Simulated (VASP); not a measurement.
These are HSE06 screened hybrid, VASP's PBE PAW potentials (set 64) (plane waves; VASP) values and carry that method's errors.

Input for VASP

File POSCAR:
```
Cd31Te32
13.2498870
  1.0000000274   0.0000000000   0.0000000000
  0.0000000000   1.0000000274   0.0000000000
  0.0000000000   0.0000000000   1.0000000274
Cd Te
31 32
Direct
  0.5000357812   0.0006011924   0.0002340978
  0.7489691698   0.2510419414   0.9990728609
  0.7489092184   0.9987886210   0.2513487978
  0.9999404287   0.0000490474   0.0000085308
  0.2511814602   0.2511835759   0.0014396304
  0.5000139513   0.4999346376   0.0001880963
  0.7488213817   0.7489218729   0.0011823014
  0.2512362804   0.0013875136   0.2512901856
  0.5079025140   0.2556466415   0.2557632276
  0.7449146367   0.4922605318   0.2553968957
  0.5000584558   0.0001100523   0.5000160781
  0.7446931434   0.2553681330   0.4922493521
  0.7487364201   0.0011324252   0.7488722777
  0.9999966423   0.4999705945   0.0002350910
  0.2510814541   0.7490772016   0.9990789091
  0.0013392018   0.2511391320   0.2512683204
  0.2552439977   0.5079046568   0.2552392953
  0.4922610456   0.7449211200   0.2551447020
  0.9999696015   0.0003473123   0.5000656504
  0.2556080700   0.2556364616   0.5079698466
  0.7447151889   0.7446178570   0.5083034991
  0.2511953513   0.9988980025   0.7488709045
  0.4921334897   0.2554658963   0.7447342484
  0.7449188783   0.5077308573   0.7450183573
  0.9988072281   0.7490745285   0.2512389354
  0.0001113117   0.5000325064   0.4999618847
  0.2551079864   0.7449942500   0.4921829071
  0.9989671581   0.2511324269   0.7488962299
  0.2551213410   0.4922465540   0.7450146104
  0.5078963983   0.7448554387   0.7451706626
  0.0010741460   0.7488981033   0.7488630838
  0.6254159981   0.1252067624   0.1253328333
  0.8750116792   0.3746426661   0.1251428332
  0.8749370331   0.1251672768   0.3747184942
  0.1251196583   0.1251220758   0.1251516556
  0.3753062561   0.3752865074   0.1272174342
  0.6247803797   0.6247038142   0.1271143665
  0.8748416693   0.8749056608   0.1251394192
  0.3753770812   0.1271561034   0.3754481873
  0.6155423215   0.3848412464   0.3847154368
  0.8730300998   0.6248275962   0.3754435734
  0.6246416982   0.1270827515   0.6247249703
  0.8731119076   0.3753877466   0.6247441973
  0.8748637880   0.1252015582   0.8748779084
  0.1249772402   0.6254415034   0.1251243046
  0.3747207960   0.8752483713   0.1250432341
  0.1271470368   0.3752788464   0.3753435875
  0.3843379408   0.6157239195   0.3844005508
  0.6246962933   0.8729868010   0.3754776548
  0.1252063629   0.1252182707   0.6252802250
  0.3846663566   0.3849333456   0.6155900093
  0.6154671178   0.6154065092   0.6158179959
  0.8750002168   0.8750890252   0.6254133283
  0.3746407080   0.1251911462   0.8749874332
  0.6247918479   0.3752364398   0.8732445867
  0.8750235623   0.6253658851   0.8751021271
  0.1249484043   0.8752304896   0.3747178312
  0.1270050019   0.6246925463   0.6247082466
  0.3754778975   0.8730647496   0.6247064167
  0.1250121270   0.3746871537   0.8751978325
  0.3752465096   0.6247659999   0.8732898540
  0.6252978366   0.8751878900   0.8752223347
  0.1250988408   0.8749172555   0.8748726671
```

**KPOINTS**
```
K-points
0
gamma
1 1 1
0 0 0
```

**INCAR**
```
SYSTEM = Cd31Te32
PREC = Normal
ENCUT = 400
EDIFF = 1E-5
NELM = 50
ALGO = Normal
LREAL = Auto
LASPH = .TRUE.
ISMEAR = 0
SIGMA = 0.05
GGA = PE
LMAXMIX = 4
LWAVE = .FALSE.
LCHARG = .FALSE.
NELMIN = 4
ISYM = 0
NELECT = 566.0
HFSCREEN = 0.2
AEXX = 0.25
LHFCALC = .TRUE.
PRECFOCK = Fast
ISIF = 0
```

POTCAR, in this order: Cd Te (PBE.64 set). Program: vasp_gam. Read from the step before: WAVECAR.

The run wrote:

**OUTCAR**
```
 ion  position               nearest neighbor table
   1  0.500  0.001  0.000-  32 2.87  54 2.87  46 2.87  62 2.87
   2  0.749  0.251  0.999-  55 2.86  32 2.87  33 2.87  44 2.88
   3  0.749  0.999  0.251-  49 2.86  34 2.87  32 2.88  38 2.88
   4  1.000  0.000  0.000-  44 2.87  38 2.87  35 2.87  63 2.87
   5  0.251  0.251  0.001-  36 2.86  35 2.88  54 2.88  60 2.88
   6  0.500  0.500  0.000-  36 2.88  55 2.88  37 2.88  61 2.88
   7  0.749  0.749  0.001-  37 2.86  62 2.87  56 2.88  38 2.88
   8  0.251  0.001  0.251-  39 2.86  46 2.88  57 2.88  35 2.88
   9  0.508  0.256  0.256-  40 2.81  32 2.90  39 2.91  36 2.92
  10  0.745  0.492  0.255-  40 2.81  33 2.89  41 2.91  37 2.92
  11  0.500  0.000  0.500-  42 2.88  39 2.88  49 2.88  59 2.88
  12  0.745  0.255  0.492-  40 2.81  34 2.89  42 2.92  43 2.92
  13  0.749  0.001  0.749-  42 2.86  62 2.87  53 2.87  44 2.88
  14  1.000  0.500  0.000-  33 2.87  60 2.87  45 2.87  56 2.87
  15  0.251  0.749  0.999-  61 2.86  46 2.87  45 2.87  63 2.88
  16  0.001  0.251  0.251-  47 2.86  34 2.88  35 2.88  33 2.88
  17  0.255  0.508  0.255-  48 2.81  45 2.89  36 2.91  47 2.92
  18  0.492  0.745  0.255-  48 2.81  46 2.89  37 2.92  49 2.92
  19  1.000  0.000  0.500-  34 2.87  50 2.87  57 2.87  53 2.87
  20  0.256  0.256  0.508-  51 2.81  50 2.90  47 2.92  39 2.92
  21  0.745  0.745  0.508-  52 2.81  53 2.89  41 2.92  49 2.92
  22  0.251  0.999  0.749-  59 2.86  54 2.88  50 2.88  63 2.88
  23  0.492  0.255  0.745-  51 2.81  54 2.90  42 2.92  55 2.92
  24  0.745  0.508  0.745-  52 2.81  56 2.89  43 2.92  55 2.92
...
```

OSZICAR:
```
       N       E                     dE             d eps       ncg     rms          rms(c)
DAV:   1    -0.184690115723E+03   -0.18469E+03   -0.38897E+01   678   0.112E+01    0.518E+01
DAV:   2    -0.184972063326E+03   -0.28195E+00   -0.18988E+00   702   0.341E+00    0.343E+01
DAV:   3    -0.184936950368E+03    0.35113E-01   -0.15122E-01   771   0.974E-01    0.216E+01
DAV:   4    -0.184926055563E+03    0.10895E-01   -0.17601E-02   720   0.282E-01    0.131E+01
DAV:   5    -0.184923383674E+03    0.26719E-02   -0.43239E-03   729   0.115E-01    0.791E+00
DAV:   6    -0.184922729144E+03    0.65453E-03   -0.90109E-04   720   0.548E-02    0.476E+00
DAV:   7    -0.184922539301E+03    0.18984E-03   -0.16661E-04   729   0.258E-02    0.285E+00
DAV:   8    -0.184922498971E+03    0.40329E-04   -0.52902E-05   549   0.144E-02    0.170E+00
DAV:   9    -0.184922503385E+03   -0.44141E-05   -0.21961E-05   486   0.931E-03
   1 F= -.18492250E+03 E0= -.18492250E+03  d E =-.111477E-14
```

OUTCAR:
```
------------------------ aborting loop because EDIFF is reached ----------------------------------------
  volume of cell :     2326.14
      direct lattice vectors                 reciprocal lattice vectors
    13.249887363  0.000000000  0.000000000     0.075472340  0.000000000  0.000000000
     0.000000000 13.249887363  0.000000000     0.000000000  0.075472340  0.000000000
     0.000000000  0.000000000 13.249887363     0.000000000  0.000000000  0.075472340
  FREE ENERGIE OF THE ION-ELECTRON SYSTEM (eV)
  ---------------------------------------------------
  free  energy   TOTEN  =      -184.9225033852 eV

  energy  without entropy=     -184.9225033852  energy(sigma->0) =     -184.92250339

  exchange ACFDT corr.  =         0.00000000  see jH, gK, PRB 81, 115126
```
(Selected blocks of OUTCAR.)

File OUTCAR:
```
 val. band max:        1.2830519202   @ k =   0.0000   0.0000   0.0000

 cond. band min:       2.6439885195   @ k =   0.0000   0.0000   0.0000


 Fermi energy:         1.5650348321

 k-point     1 :       0.0000    0.0000    0.0000
  band No.  band energies     occupation
      1     -10.5690      2.00000
      2     -10.3753      2.00000
      3     -10.3738      2.00000
      4     -10.3727      2.00000
      5     -10.3549      2.00000
      6     -10.3542      2.00000
      7     -10.3537      2.00000
      8     -10.3073      2.00000
      9     -10.3071      2.00000
     10     -10.3064      2.00000
     11     -10.2582      2.00000
     12     -10.2578      2.00000
     13     -10.2573      2.00000
     14     -10.2420      2.00000
     15     -10.2414      2.00000
     16     -10.2408      2.00000
     17     -10.2346      2.00000
     18     -10.1884      2.00000
     19     -10.1880      2.00000
     20     -10.1615      2.00000
     21     -10.1591      2.00000
     22     -10.1583      2.00000
     23     -10.1098      2.00000
     24     -10.1094      2.00000
     25     -10.1090      2.00000
     26     -10.0979      2.00000
     27     -10.0969      2.00000
     28     -10.0951      2.00000
     29      -9.8688      2.00000
     30      -9.7486      2.00000
     31      -9.7439      2.00000
     32      -9.7411      2.00000
     33      -8.3140      2.00000
     34      -8.3136      2.00000
     35      -8.3132      2.00000
     36      -8.2879      2.00000
     37      -8.2878      2.00000
     38      -8.2877      2.00000
     39      -8.2681      2.00000
     40      -8.2679      2.00000
     41      -8.2678      2.00000
     42      -8.2674      2.00000
     43      -8.2672      2.00000
     44      -8.2623      2.00000
     45      -8.2622      2.00000
     46      -8.2620      2.00000
     47      -8.2515      2.00000
     48      -8.2512      2.00000
     49      -8.2511      2.00000
     50      -8.2436      2.00000
     51      -8.2415      2.00000
...
```

The cell is charged, with a uniform compensating background. The supercell is sampled at Γ alone, which is coarse: total energies, pressure and levels can be off, energies of defects by several tenths of an eV. Unless said otherwise, spin-orbit coupling is left out, though it shifts the bands of the heavy elements here.

The cell is a supercell with a defect, built from CdTe (zinc blende): vac_Cd, charge -2. The cell's shape comes from a PBE relaxation. The run is not spin-polarised, so no state with unpaired spins was tried.
